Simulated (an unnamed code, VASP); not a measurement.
# Two plane-wave programs on TaBi

```
CELL_PARAMETERS angstrom
0.00000 2.91489 2.91489
2.91489 0.00000 2.91489
2.91489 2.91489 0.00000
ATOMIC_POSITIONS crystal
Ta 0.50000 0.50000 0.50000
Bi 0.00000 0.00000 0.00000
```

The cell comes from a database or a generator and needn't be the stable form of this composition.

Alike in both runs: task relaxation of cell and atoms; functional PBE; k mesh 12 × 12 × 12; occupations gaussian, width 0.1 eV; no spin polarisation.

|  | VASP | unnamed code |
| --- | --- | --- |
| version | VASP 6.6.1 | unnamed code |
| potentials or method | VASP PAW PBE potentials, release 64 (Ta_pv, Bi_d) | scalar-relativistic, plane waves, PAW |
| plane-wave cutoff (eV) | 600 | 420 |
| valence electrons in the cell | 26 | 28 |

|  | VASP | unnamed code | unnamed code less VASP |
| --- | --- | --- | --- |
| gap on the k mesh at the Fermi level, each at its own relaxed structure (eV) | none | none | - |
| relaxed volume (Å³/atom) | 24.71 | 24.70 | -0.007 |
| relaxed cell length with the largest relative difference (Å) | 4.119 | 4.119 | -0.0004 |

A gap of «none» marks a metal or a gap that the smearing closes. The two sets of potentials don't hold the same shells in valence.

Caveats: spin-orbit coupling is left out, which moves the levels of the heavy elements.
